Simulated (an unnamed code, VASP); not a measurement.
# MoWSeS3 (an interface model) in VASP and in the unnamed code

INCAR

```
PREC = Accurate
ENCUT = 520
EDIFF = 1E-6
ISMEAR = 0
SIGMA = 0.04
LREAL = F
LASPH = T
NELM = 100
ALGO = Fast
ISIF = 2
LWAVE = F
LCHARG = F
LDIPOL = T
IDIPOL = 3
DIPOL = 0.5 0.5 0.499
GGA = PS
IVDW = 12
IBRION = 2
NSW = 90
EDIFFG = -0.006
```

KPOINTS

```
regular mesh
0
Gamma
  12 12 1
```

Contents of POSCAR:

```
MoWSeS3
1.0
    3.1236310759      0.0000000000      0.0000000000
   -1.5618155379      2.7051438342      0.0000000000
    0.0000000000      0.0000000000     24.5400000000
S W Mo Se
3 1 1 1
Selective dynamics
Direct
    0.6666670000      0.3333330000      0.3056234719  F F T
    0.6666670000      0.3333330000      0.4335778321  T T T
    0.0000000000      0.0000000000      0.5639771801  F F T
    0.3333330000      0.6666670000      0.3696006520  T T T
    0.3333330000      0.6666670000      0.6263243684  T T T
    0.0000000000      0.0000000000      0.6943765281  T T T
```

Input for the unnamed code:

```yaml
crystal:
  lattice:
    - [3.1236310759, 0.0, 0.0]
    - [-1.5618155379, 2.7051438342, 0.0]
    - [0.0, 0.0, 24.54]
  atoms:
    - { symbol: S, position: [0.666667, 0.333333, 0.3056234719] }
    - { symbol: W, position: [0.333333, 0.666667, 0.369600652] }
    - { symbol: S, position: [0.666667, 0.333333, 0.4335778321] }
    - { symbol: S, position: [0.0, 0.0, 0.5639771801] }
    - { symbol: Mo, position: [0.333333, 0.666667, 0.6263243684] }
    - { symbol: Se, position: [0.0, 0.0, 0.6943765281] }
basis:
  ecutwfc: 420
kpoints:
  mp_grid: { grid: [12, 12, 1] }
hamiltonian:
  xc: pbesol
  dispersion: d3bj
scf:
  occupations: { method: gaussian, width: 0.04 }
  n_extra_bands: 8
  max_iter: 160
output:
  forces: true
  eigenvalues: true
  write_density: true
  write_potential: true
  elf: true
  volumetric_format: npy
relax:
  adjacent_minimum: "off"
  f_tol: 0.006
  max_steps: 70
  constraints: [{ sites: [0, 3], fix: xy }]
efield:
  axis: 3
  dipole_correction: true
```

Alike in both runs: task relaxation of the atoms; functional PBEsol; dispersion D3(BJ); k mesh 12 × 12 × 1; occupations gaussian, width 0.04 eV; no spin polarisation.

```csv
,VASP,unnamed code
version,VASP 6.6.1,unnamed code
potentials or method,"VASP PAW PBE potentials, release 64 (S, W_sv, Mo_sv, Se)","scalar-relativistic, plane waves, PAW"
plane-wave cutoff (eV),520,420
valence electrons in the cell,52,62
```

```tsv
	VASP	unnamed code	unnamed code less VASP
gap on the k mesh at the Fermi level, each at its own relaxed structure (eV)	0.84	0.84	-0.004
energy change over the relaxation (meV/atom)	-12	-12	+0.3
```

The two sets of potentials don't hold the same shells in valence. The unnamed code warned: «structure_snapped_to_symmetry».

Caveats: spin-orbit coupling is left out, which moves the levels of the heavy elements.

Cost of the runs:

|  | VASP | unnamed code |
| --- | --- | --- |
| wall time | not given | 32 s |
| run on | 1 core | 2 threads |
| processor | Intel Xeon Platinum 8488C (Sapphire Rapids) | AMD EPYC 9R45 (Zen 5) |
| launch command | `mpirun -np 1 vasp_std > vasp.out` | `dft run input.yaml --threads 2 --pin off --max-ram 5120MiB --backend cpu --events-out ev --progress --plain --runs-dir out` |

Each time is that of a single run on a shared host, so it is rough. The unnamed code's time covers its whole relaxation, of 6 steps. The unnamed code was a development build. These times show the scale of the cost.
